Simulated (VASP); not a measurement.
PtTe₂ (1T layered) is relaxed at rising pressure, each step from the one before. Symmetry mostly holds the structure type, and other phases were not tried. The mesh follows the cell, and a change of mesh leaves a small step in the series.

Here is the system:

Space group P-3m1 (No. 164); a = b = 4.0223 Å, c = 5.0871 Å, α = β = 90.00°, γ = 120.00°

```json
[
 {"atom": "Te", "site": "2d", "symmetry": "3m.", "x": "0.3333", "y": "0.6667", "z": "0.2638"},
 {"atom": "Pt", "site": "1a", "symmetry": "-3m.", "x": "0.0000", "y": "0.0000", "z": "0.0000"}
]
```

Computed with LDA (Ceperley-Alder, Perdew-Zunger), VASP's LDA PAW potentials (set 64) (plane waves; VASP 6.6.1). Settings: 500 eV cut-off, 9×9×6 Γ-centred mesh, first-order Methfessel-Paxton smearing of 0.10 eV, potentials Te Pt.

Unless said otherwise, spin-orbit coupling is left out, though it shifts the bands of the heavy elements here.

| P (GPa) | V (Å³/atom) | H − H(0) (eV/atom) | space group | gap on the mesh (eV) | k-mesh |
|---|---|---|---|---|---|
| 0 | 23.76 | 0.000 | P-3m1 | 0.00 | 9×9×6 |
| 5 | (withheld) | (withheld) | P-3m1 | 0.00 | 9×9×6 |
| 10 | 21.50 | 1.407 | P-3m1 | 0.00 | 9×9×7 |
| 20 | 20.18 | 2.704 | P-3m1 | 0.00 | 9×9×7 |
| 30 | (withheld) | (withheld) | P-3m1 | 0.00 | 9×9×7 |
| 45 | 18.14 | 5.677 | P-3m1 | 0.00 | 9×9×7 |

Problem. What belongs in the gaps?

Solution. 
- 5, V (Å³/atom): 22.50
- 5, H − H(0) (eV/atom): 0.720
- 30, V (Å³/atom): 19.21
- 30, H − H(0) (eV/atom): 3.932

Pressures at which the relaxation failed are left out.

The compound is PtTe2 in the 1T layered structure.
